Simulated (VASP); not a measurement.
# CuSe (P4_2/mmc) in VASP: single point with r2SCAN+U

Aim: the single point of CuSe with r2SCAN+U.

Program: VASP 6.6.1. These are calculated values, not measurements. Logs are shortened: lines on timing, memory, paths and dates and some standing lists are left out, and cuts for length are marked.

## Step 1: The cell of the first run

Symmetry: P4_2/mmc, No. 131, tetragonal system. Conventional cell: a = 4.354 Å, b = 4.354 Å, c = 5.421 Å, α = 90.00°, β = 90.00°, γ = 90.00°. Cu (site symmetry mmm) has 4 Se at 2.56 Å within 3.4 Å. Within 3.4 Å of Se (site symmetry -4m2) lie 4 Cu at 2.56 Å and 2 Se at 2.71 Å.

## Step 2: Single point, r2SCAN+U, collinear spin, zero start

POSCAR

```
CuSe
1.0
    4.3538770600      0.0000000000      0.0000000000
    0.0000000000      4.3538770600      0.0000000000
    0.0000000000      0.0000000000      5.4205871400
Cu Se
2 2
Direct
    0.0000000000      0.5000000000      0.0000000000
    0.5000000000      0.0000000000      0.5000000000
    0.0000000000      0.0000000000      0.2500000000
    0.0000000000      0.0000000000      0.7500000000
```

INCAR.step1

```
SYSTEM = CuSe
  PREC = Accurate
  ENCUT = 520
  ISMEAR = 0
  SIGMA = 0.05
  LREAL = .False.
  LASPH = .True.
  NELM = 150
  ISPIN = 2
  MAGMOM = 0 0 0 0
  LMAXMIX = 4
  LDAU = .True.
  LDAUTYPE = 2
  LDAUL = 2 -1
  LDAUU = 2 0
  LDAUJ = 0 0
  NBANDS = 29
  GGA = PE
  ALGO = Normal
  EDIFF = 1E-4
  LWAVE = .True.
  LCHARG = .False.
```

INCAR.step2

```
SYSTEM = CuSe
  PREC = Accurate
  ENCUT = 520
  EDIFF = 1E-6
  ISMEAR = 0
  SIGMA = 0.05
  LREAL = .False.
  LASPH = .True.
  NELM = 150
  ALGO = Normal
  ISIF = 2
  LWAVE = .False.
  LCHARG = .False.
  ISPIN = 2
  MAGMOM = 0 0 0 0
  LORBIT = 11
  LMAXMIX = 4
  LDAU = .True.
  LDAUTYPE = 2
  LDAUL = 2 -1
  LDAUU = 2 0
  LDAUJ = 0 0
  LDAUPRINT = 1
  METAGGA = R2SCAN
  LMIXTAU = .True.
  NBANDS = 29
  ISTART = 1
```

KPOINTS

```
Automatic mesh
0
Gamma
  5 5 4
  0 0 0
```

Potentials or basis: VASP PAW PBE potentials, release 64 (Cu, Se).

The run is started by

```
> cat potpaw_PBE.64/Cu/POTCAR potpaw_PBE.64/Se/POTCAR > POTCAR
> cp INCAR.step1 INCAR
> mpirun -np 1 vasp_std > vasp.out
> cp INCAR.step2 INCAR
> mpirun -np 1 vasp_std > vasp.out
```

OUTCAR:

```text
SYSTEM = CuSe
   PREC = Accurate
   ENCUT = 520
   EDIFF = 1E-6
   ISMEAR = 0
   LREAL = .False.
   LASPH = .True.
   NELM = 150
   ISIF = 2
   ISPIN = 2
   LORBIT = 11
   METAGGA = R2SCAN
   ISTART = 1

 ion  position               nearest neighbor table
   1  0.000  0.500  0.000-   3 2.56   4 2.56   3 2.56   4 2.56
   2  0.500  0.000  0.500-   3 2.56   4 2.56   3 2.56   4 2.56
   3  0.000  0.000  0.250-   1 2.56   2 2.56   1 2.56   2 2.56   4 2.71   4 2.71
   4  0.000  0.000  0.750-   1 2.56   2 2.56   1 2.56   2 2.56   3 2.71   3 2.71

  LATTYP: Found a simple tetragonal cell.
 ALAT       =     4.3538770600
 C/A-ratio  =     1.2450023428

  Lattice vectors:

 A1 = (   4.3538770600,   0.0000000000,   0.0000000000)
 A2 = (   0.0000000000,   4.3538770600,   0.0000000000)
 A3 = (   0.0000000000,   0.0000000000,   5.4205871400)

Analysis of symmetry for initial positions (statically):
=====================================================================
 Subroutine PRICEL returns:
 Original cell was already a primitive cell.

 Routine SETGRP: Setting up the symmetry group for a
 simple tetragonal supercell.

 Subroutine GETGRP returns: Found 16 space group operations
 (whereof  8 operations were pure point group operations)
 out of a pool of 16 trial point group operations.

The static configuration has the point symmetry D_2h.
 The point group associated with its full space group is D_4h.

Analysis of symmetry for dynamics (positions and initial velocities):
=====================================================================
 Subroutine PRICEL returns:
 Original cell was already a primitive cell.

 Routine SETGRP: Setting up the symmetry group for a
 simple tetragonal supercell.

 Subroutine GETGRP returns: Found 16 space group operations
 (whereof  8 operations were pure point group operations)
 out of a pool of 16 trial point group operations.

The dynamic configuration has the point symmetry D_2h.
 The point group associated with its full space group is D_4h.

Analysis of structural, dynamic, and magnetic symmetry:
=====================================================================
 Subroutine PRICEL returns:
 Original cell was already a primitive cell.

 Routine SETGRP: Setting up the symmetry group for a
 simple tetragonal supercell.

 Subroutine GETGRP returns: Found 16 space group operations
 (whereof  8 operations were pure point group operations)
[... 206 lines left out ...]
  o =  0.9488  v =  1.0000  0.0000  0.0000  0.0000  0.0000  0.0000  0.0000  0.0000  0.0000  0.0000      0.0000  0.0000  0.0000  0.0000  0.0000  0.0000  0.0000  0.0000  0.0000  0.0000
  o =  0.9529  v =  0.0000 -1.0000  0.0000 -0.0000  0.0000  0.0000  0.0000  0.0000  0.0000  0.0000      0.0000  0.0000  0.0000  0.0000  0.0000  0.0000  0.0000  0.0000  0.0000  0.0000
  o =  0.9529  v =  0.0000  0.0000  0.0000  0.0000  0.0000  0.0000 -1.0000 -0.0000  0.0000 -0.0000      0.0000  0.0000  0.0000  0.0000  0.0000  0.0000  0.0000  0.0000  0.0000  0.0000

 number of electron      33.9999942 magnetization       0.0000000

 Free energy of the ion-electron system (eV)
  ---------------------------------------------------
  ext. energy  EPLUGINS =         0.00000000
  ---------------------------------------------------
  free energy    TOTEN  =       -48.43938046 eV

  energy without entropy =      -48.43712943  energy(sigma->0) =      -48.43825495

 E-fermi :   2.3172     XC(G=0):  -9.0585

 val. band max:        2.2807606078   @ k =   0.0000   0.0000   0.2500
 cond. band min:       2.3468445155   @ k =   0.2000   0.0000   0.2500
 fundamental gap:      0.0660839077
 Fermi energy:         2.3171813754

 spin component 1

 k-point     1 :       0.0000    0.0000    0.0000
  band No.  band energies     occupation
      1     -13.0751      1.00000
      2      -9.9067      1.00000
      3      -4.9817      1.00000
      4      -1.5975      1.00000
      5      -1.5975      1.00000
      6      -1.5337      1.00000
[... 565 lines left out ...]
     28      12.3424      0.00000
     29      15.3064      0.00000
 Fermi energy:         2.3171813754

 spin component 2

 k-point     1 :       0.0000    0.0000    0.0000
  band No.  band energies     occupation
      1     -13.0751      1.00000
      2      -9.9067      1.00000
      3      -4.9817      1.00000
      4      -1.5975      1.00000
      5      -1.5975      1.00000
      6      -1.5337      1.00000
[... 565 lines left out ...]
     28      12.3424      0.00000
     29      15.3064      0.00000

------------------------ aborting loop because EDIFF is reached ----------------------------------------

  FORCE on cell =-STRESS in cart. coord.  units (eV):
  Direction    XX          YY          ZZ          XY          YZ          ZX
  --------------------------------------------------------------------------------------
  -------------------------------------------------------------------------------------
  Total       -5.5364075     -5.5364075      2.7223814      0.0000000      0.0000000      0.0000000
  in kB      -86.3256743    -86.3256743     42.4483578      0.0000000      0.0000000      0.0000000
  external PRESSURE =     -43.4009970 kB  Pullay stress =       0.0000000 kB

 VOLUME and BASIS-vectors are now :
 -----------------------------------------------------------------------------
  energy-cutoff  :      520.00
  volume of cell :      102.75
      direct lattice vectors                 reciprocal lattice vectors
     4.353877060  0.000000000  0.000000000     0.229680348  0.000000000  0.000000000
     0.000000000  4.353877060  0.000000000     0.000000000  0.229680348  0.000000000
     0.000000000  0.000000000  5.420587140     0.000000000  0.000000000  0.184481860

 POSITION                                       TOTAL-FORCE (eV/Angst)
 -----------------------------------------------------------------------------------
      0.00000      2.17694      0.00000        -0.000000      0.000000      0.000000
      2.17694      0.00000      2.71029        -0.000000      0.000000      0.000000
      0.00000      0.00000      1.35515         0.000000     -0.000000      0.000000
      0.00000      0.00000      4.06544        -0.000000      0.000000     -0.000000
 -----------------------------------------------------------------------------------
    total drift:                                0.000000      0.000000     -0.000000

  FREE ENERGIE OF THE ION-ELECTRON SYSTEM (eV)
  ---------------------------------------------------
  free  energy   TOTEN  =       -48.4393804624 eV

  energy  without entropy=      -48.4371294283  energy(sigma->0) =      -48.43825495

 total charge

# of ion       s       p       d       tot
------------------------------------------
    1        0.296   0.212   9.366   9.874
    2        0.296   0.212   9.366   9.874
    3        1.483   2.283   0.051   3.817
    4        1.483   2.283   0.051   3.817
--------------------------------------------------
tot          3.557   4.991  18.834  27.381

 magnetization (x)

# of ion       s       p       d       tot
------------------------------------------
    1       -0.000  -0.000   0.000   0.000
    2       -0.000  -0.000   0.000   0.000
    3        0.000   0.000  -0.000   0.000
    4        0.000   0.000  -0.000   0.000
--------------------------------------------------
tot          0.000  -0.000   0.000   0.000
```

Wall time 2.9 min (1 thread of Intel Xeon Platinum 8488C (Sapphire Rapids), shared host); peak memory 0.28 GiB.

Results:

| Quantity | Value |
| --- | --- |
| Free energy | -48.4394 eV |
| Pressure | -4.3 GPa |
| Band gap on the k mesh | zero (filled and empty bands overlap) |
| Net moment | 0.00 μB per cell |
| Valence electrons inside the program's atomic spheres | Cu 9.87; Se 3.82 |

Levels at points of the mesh, in eV from the Fermi level:
Spin up:
```csv
k point,band 14,band 15,band 16,band 17,band 18,band 19,band 20,band 21
"(0.00, 0.00, 0.00)",-2.60,-2.14,0.37,0.65,0.65,2.44,3.45,5.05
"(0.00, 0.00, 0.50)",-2.24,-1.57,-1.57,-0.72,-0.72,1.49,1.49,4.41
```
Spin down:
```tsv
k point	band 15	band 16	band 17	band 18	band 19	band 20
(0.00, 0.00, 0.00)	-2.14	0.37	0.65	0.65	2.44	3.45
(0.00, 0.00, 0.50)	-1.57	-1.57	-0.72	-0.72	1.49	1.49
```

Eigenvalues of the final occupation matrices:
```
    site  spin  trace               eigenvalues
site 1 d     1   4.69  0.91 0.93 0.95 0.95 0.95
site 1 d     2   4.69  0.91 0.93 0.95 0.95 0.95
site 2 d     1   4.69  0.91 0.93 0.95 0.95 0.95
site 2 d     2   4.69  0.91 0.93 0.95 0.95 0.95
```

Caveat: the stress differs along the axes, from -9 to 4 GPa; the PAW data sets were made with another functional, which shifts forces and pressure a little.

The gap in the log of VASP goes by the Fermi energy; the results here count the filled bands.